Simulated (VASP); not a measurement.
```
LiF
1.0
    0.00000     1.95272     1.95272
    1.95272     0.00000     1.95272
    1.95272     1.95272     0.00000
Li F
1 1
Direct
  0.00000   0.00000   0.00000
  0.50000   0.50000   0.50000
```

Computed with LDA (Ceperley-Alder, Perdew-Zunger), VASP's LDA PAW potentials (set 64) (plane waves; VASP). Numerical set-up: 520 eV cut-off, 15×15×15 Γ-centred mesh, Gaussian smearing of 0.010 eV, potentials Li_sv F.

**Question.** Give the direction-averaged independent-particle dielectric function (no local fields, no excitons; fine structure carries the noise of the k-mesh).

**Answer.** 
| ħω (eV) | ε₁ | ε₂ |
|---|---|---|
| 0.00 | 2.14 | 0.00 |
| 0.40 | 2.15 | 0.00 |
| 0.90 | 2.15 | 0.00 |
| 1.30 | 2.15 | 0.00 |
| 1.80 | 2.16 | 0.00 |
| 2.20 | 2.17 | 0.00 |
| 2.70 | 2.18 | 0.00 |
| 3.10 | 2.19 | 0.00 |
| 3.60 | 2.21 | 0.00 |
| 4.00 | 2.23 | 0.00 |
| 4.50 | 2.25 | 0.00 |
| 4.90 | 2.27 | 0.00 |
| 5.40 | 2.31 | 0.00 |
| 5.90 | 2.35 | 0.00 |
| 6.30 | 2.38 | 0.00 |
| 6.80 | 2.44 | 0.00 |
| 7.20 | 2.50 | 0.00 |
| 7.70 | 2.58 | 0.00 |
| 8.10 | 2.66 | 0.00 |
| 8.60 | 2.79 | 0.00 |
| 9.00 | 2.94 | 0.00 |
| 9.50 | 3.25 | 0.00 |
| 9.90 | 3.58 | 0.47 |
| 10.40 | 3.80 | 0.65 |
| 10.80 | 3.93 | 1.07 |
| 11.30 | 3.77 | 2.37 |
| 11.80 | 2.46 | 3.11 |
| 12.20 | 1.70 | 2.21 |
| 12.70 | 1.26 | 3.31 |
| 13.10 | 1.61 | 2.63 |
| 13.60 | 1.23 | 1.94 |
| 14.00 | 1.24 | 0.73 |
| 14.50 | 1.23 | 1.95 |
| 14.90 | 1.46 | 1.16 |
| 15.40 | 1.79 | 0.69 |
| 15.80 | 1.85 | 0.42 |
| 16.30 | 2.49 | 0.75 |
| 16.70 | 2.47 | 1.04 |
| 17.20 | 2.77 | 1.55 |
| 17.70 | 0.70 | 4.31 |
ε₂ peaks at 11.4 eV (height 4.8), 12.1 eV (height 3.7), 12.7 eV (height 3.3), 13.1 eV (height 2.6), 17.6 eV (height 5.5); ε₁(0) averages 2.14, so the electronic refractive index below the gap tends to √2.14 = 1.46.

The compound is LiF in the rock salt structure. It was relaxed first, which changed the volume by -9 %.
